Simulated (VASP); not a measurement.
# GdSi2 (P6/mmm) in VASP: a series of runs, part 2 of 2

VASP 6.6.1. The steps go on from the part before.

### 4 Single point, PBEsol, collinear spin, typed start

Contents of INCAR:

```
SYSTEM = GdSi2
PREC = Accurate ; ENCUT = 520
EDIFF = 1E-7 ; ISMEAR = 0
SIGMA = 0.05 ; LREAL = .False.
LASPH = .True. ; NELM = 150
ALGO = Normal ; ISIF = 2
LWAVE = .False. ; LCHARG = .False.
ISPIN = 2 ; MAGMOM = 7.5 0 0
LORBIT = 11 ; LMAXMIX = 6
GGA = PS ; NBANDS = 24
```

Contents of KPOINTS:

```
regular mesh
0
Gamma
  10 10 8
  0 0 0
```

Contents of POSCAR:

```
GdSi2
1.0
    4.0967293034      0.0000000000      0.0000000000
   -2.0483646517      3.5478716491      0.0000000000
    0.0000000000      0.0000000000      4.0083133126
Gd Si
1 2
Direct
    0.0000000000      0.0000000000      0.0000000000
    0.3333333333      0.6666666667      0.5000000000
    0.6666666667      0.3333333333      0.5000000000
```

Potentials or basis: VASP PAW PBE potentials, release 64 (Gd, Si).

Launch:

```
$ cat potpaw_PBE.64/Gd/POTCAR potpaw_PBE.64/Si/POTCAR > POTCAR
$ mpirun -np 1 vasp_std > vasp.out
```

OUTCAR:

```text
SYSTEM = GdSi2
   PREC = Accurate
   ENCUT = 520
   EDIFF = 1E-7
   ISMEAR = 0
   LREAL = .False.
   LASPH = .True.
   NELM = 150
   ISIF = 2
   ISPIN = 2
   LORBIT = 11
   GGA = PS

 ion  position               nearest neighbor table
   1  0.000  0.000  0.000-   2 3.10   3 3.10   2 3.10   3 3.10   2 3.10   2 3.10   3 3.10   3 3.10
                             3 3.10   3 3.10   2 3.10   2 3.10
   2  0.333  0.667  0.500-   3 2.37   3 2.37   3 2.37   1 3.10   1 3.10   1 3.10   1 3.10   1 3.10
                             1 3.10
   3  0.667  0.333  0.500-   2 2.37   2 2.37   2 2.37   1 3.10   1 3.10   1 3.10   1 3.10   1 3.10
                             1 3.10

  LATTYP: Found a hexagonal cell.
 ALAT       =     4.0967293034
 C/A-ratio  =     0.9784179075

  Lattice vectors:

 A1 = (   4.0967293034,   0.0000000000,   0.0000000000)
 A2 = (  -2.0483646517,   3.5478716491,   0.0000000000)
 A3 = (   0.0000000000,   0.0000000000,   4.0083133126)

Analysis of symmetry for initial positions (statically):
[... 854 lines left out ...]
      2     -13.4600      1.00000
      3     -13.3913      1.00000
      4     -13.3913      1.00000
      5      -5.3254      1.00000
      6       3.2988      1.00000
[... 637 lines left out ...]
     23      13.1802      0.00000
     24      14.5755      0.00000

 [... further k-points ...]
[... 5 lines left out ...]
  --------------------------------------------------------------------------------------
  -------------------------------------------------------------------------------------
  Total       -1.1248098     -1.1248098     -1.1242972      0.0000000     -0.0000000     -0.0000000
  in kB      -30.9330565    -30.9330565    -30.9189614      0.0000000     -0.0000000     -0.0000000
  external PRESSURE =     -30.9283581 kB  Pullay stress =       0.0000000 kB

 VOLUME and BASIS-vectors are now :
 -----------------------------------------------------------------------------
  energy-cutoff  :      520.00
  volume of cell :       58.26
      direct lattice vectors                 reciprocal lattice vectors
     4.096729303  0.000000000  0.000000000     0.244097163  0.140929563  0.000000000
    -2.048364652  3.547871649  0.000000000     0.000000000  0.281859125  0.000000000
     0.000000000  0.000000000  4.008313313     0.000000000  0.000000000  0.249481496

 POSITION                                       TOTAL-FORCE (eV/Angst)
 -----------------------------------------------------------------------------------
      0.00000      0.00000      0.00000        -0.000000     -0.000000      0.000000
     -0.00000      2.36525      2.00416        -0.000000      0.000000      0.000000
      2.04836      1.18262      2.00416         0.000000     -0.000000     -0.000000
 -----------------------------------------------------------------------------------
    total drift:                                0.000000     -0.000000      0.000000

  FREE ENERGIE OF THE ION-ELECTRON SYSTEM (eV)
  ---------------------------------------------------
  free  energy   TOTEN  =       -25.4937427694 eV

  energy  without entropy=      -25.4909741632  energy(sigma->0) =      -25.49235847

 total charge

# of ion       s       p       d       f       tot
--------------------------------------------------
    1        2.016   5.581   0.577   7.055  15.229
    2        0.759   0.900   0.000   0.000   1.659
    3        0.759   0.900   0.000   0.000   1.659
--------------------------------------------------
tot          3.534   7.380   0.577   7.055  18.547

 magnetization (x)

# of ion       s       p       d       f       tot
--------------------------------------------------
    1       -0.007  -0.075   0.049   6.712   6.679
    2       -0.015  -0.034   0.000   0.000  -0.049
    3       -0.015  -0.034   0.000   0.000  -0.049
--------------------------------------------------
tot         -0.036  -0.144   0.049   6.712   6.581
```

OSZICAR:

```text
N       E                     dE             d eps       ncg     rms          rms(c)
DAV:   1     0.128182718492E+03    0.12818E+03   -0.91292E+03  9736   0.485E+03
[... 19 lines left out ...]
DAV:  21    -0.254937799567E+02    0.58534E-04   -0.44310E-04 11992   0.421E-01    0.235E+00
DAV:  22    -0.254937547957E+02    0.25161E-04   -0.91598E-05 12392   0.225E-01    0.145E+00
DAV:  23    -0.254937368891E+02    0.17907E-04   -0.66944E-05  9496   0.342E-01    0.156E+00
DAV:  24    -0.254937442569E+02   -0.73677E-05   -0.45801E-05 11400   0.125E-01    0.332E-01
DAV:  25    -0.254937433181E+02    0.93875E-06   -0.89206E-06 11656   0.827E-02    0.167E-01
DAV:  26    -0.254937428611E+02    0.45702E-06   -0.10236E-06 11560   0.144E-02    0.770E-03
DAV:  27    -0.254937427694E+02    0.91711E-07   -0.59845E-07  9112   0.297E-02
   1 F= -.25493743E+02 E0= -.25492358E+02  d E =-.276861E-02  mag=     6.6134
```

stdout:

```text
POSCAR found type information on POSCAR GdSi
 POSCAR found :  2 types and       3 ions
 scaLAPACK will be used
 -----------------------------------------------------------------------------
|                                                                             |
|                                                                             |
|     You enforced a specific xc type in the INCAR file but a different       |
|     I HOPE YOU KNOW WHAT YOU ARE DOING!                                     |
|                                                                             |
 -----------------------------------------------------------------------------

 LDA part: xc-table for (Slater+PW92), standard interpolation
 POSCAR, INCAR and KPOINTS ok, starting setup
 FFT: planning ... GRIDC
 FFT: planning ... GRID_SOFT
 FFT: planning ... GRID
 WAVECAR not read
 entering main loop
```

Wall time 3.1 min (1 thread of Intel Xeon Platinum 8481C at 2.70GHz (Sapphire Rapids), shared host); peak memory 0.31 GiB.

What came out:

* Free energy: -25.4937 eV
* Pressure: -3.1 GPa
* Band gap on the k mesh: none (metal or under the smearing width)
* Net moment: 6.61 μB per cell
* Site moments: Gd +6.68; Si -0.05 μB
* Valence electrons inside the program's atomic spheres: Gd 15.23; Si 1.66

Caveat: the PAW data sets were made with another functional, which shifts forces and pressure a little; spin-orbit coupling is left out, which moves the levels of the heavy elements; without U or exact exchange the f levels are misplaced, which can shift volumes. The state reached can hang on the start; a lower one may exist.

### 5 The runs side by side

| task | cell | cutoff (eV) | gap on the mesh (eV) | pressure (GPa) | moment (μB) |
| --- | --- | --- | --- | --- | --- |
| relaxation of shape and atoms at fixed volume | relaxed at fixed volume | 600 | none | -3.1 | 6.61 |
| single point | P6/mmm, 18.67 Å³/atom | 520 | none | 0.0 | 6.56 |
| single point | P6/mmm, 19.42 Å³/atom | 520 | none | -3.1 | 6.61 |

Alike in all rows: level PBEsol; potentials or basis VASP PAW PBE potentials, release 64 (Gd, Si); spin collinear, typed start; k mesh 10 × 10 × 8; smearing gaussian 0.05 eV.

Caveats: the PAW data sets were made with another functional, which shifts forces and pressure a little; spin-orbit coupling is left out, which moves the levels of the heavy elements; without U or exact exchange the f levels are misplaced, which can shift volumes.

Total energies depend on the potentials used, so only differences within one code and one set of settings carry meaning.
